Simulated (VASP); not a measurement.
Given:

```
CELL_PARAMETERS angstrom
      3.53862     0.00000     0.00000
     -1.76931     3.06453     0.00000
      0.00000     0.00000     5.43042
ATOMIC_POSITIONS crystal
  Er 0.33333 0.66667 0.25000
  Er 0.66667 0.33333 0.75000
```

All values below come from PBE GGA, VASP's PBE PAW potentials (set 64) (plane waves; VASP 6.6.1). Run with 300 eV cut-off, 11×11×6 Γ-centred mesh, Fermi-Dirac smearing of 0.14 eV, potentials Er.

At this cut-off the stress carries a Pulay error, which pulls relaxed volumes low. Energy and stress use the plane-wave basis of the starting cell. The run has a spin-polarised start.

**Question.** The ions, cell shape and volume are relaxed. Predict the relaxed structure.

**Answer.** 
```
CELL_PARAMETERS angstrom
      3.55832     0.00000     0.00000
     -1.77916     3.08159     0.00000
      0.00000     0.00000     5.60660
ATOMIC_POSITIONS crystal
  Er 0.33333 0.66667 0.25000
  Er 0.66667 0.33333 0.75000
```
Space group P6_3/mmc (194), at a tolerance of 0.03 Å. The cell ends ferromagnetic with 4.82 μB, on the sites 2.43 2.43 μB. These are spin moments only: the 4f electrons are in the valence, with no Hubbard U and no spin–orbit coupling, so erbium's large orbital moment is missing and plain PBE describes the 4f shell poorly.

**Question.** How do energy and volume change from the first to the last step?

**Answer.** The energy (σ→0) changes by -13.1 meV/atom and the volume by +4.4 %, in 13 ionic steps.

The structure comes from a computed database's Er entry; how it stands against other phases isn't given here. This run relaxes it. Symmetry was kept, so distortions that lower it aren't found. The run is one of a series of settings (EDIFFG = -0.01, IBRION = 2, ISIF = 3, NSW = 50 against the base run), some of them coarse on purpose.
